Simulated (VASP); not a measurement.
A convergence study with VASP on CeO2 (fluorite): one setting is varied, all else stays as given below, so the limit is that of these other settings. ε∞ is the independent-particle value.

```
CeO2
1.0
    0.00000     2.70500     2.70500
    2.70500     0.00000     2.70500
    2.70500     2.70500     0.00000
Ce O
1 2
Direct
  0.00000   0.00000   0.00000
  0.25000   0.25000   0.25000
  0.75000   0.75000   0.75000
```

Level of theory: PBE GGA, VASP's PBE PAW potentials (set 64) (plane waves; VASP). The tightest run used: 700 eV cut-off, 6×6×6 Γ-centred mesh, Gaussian smearing of 0.050 eV, potentials Ce O.

| setting | mean ε∞ | bands |
|---|---|---|
| NBANDS = 13 | 2.15 | 13 |
| NBANDS = 14 | 2.79 | 14 |
| NBANDS = 16 | 3.93 | 16 |
| NBANDS = 20 | 5.83 | 20 |

Q: These are the cheaper rows. Estimate the results at NBANDS = 140, and how far the last row shown lies from them.

A: 
| quantity | tightest run | last row shown is off by |
|---|---|---|
| mean ε∞ | 7.98 | -2.15 |

The compound is CeO2 in the fluorite structure. The cell was not relaxed at this level. The run is not spin-polarised, so no magnetic state was tried.
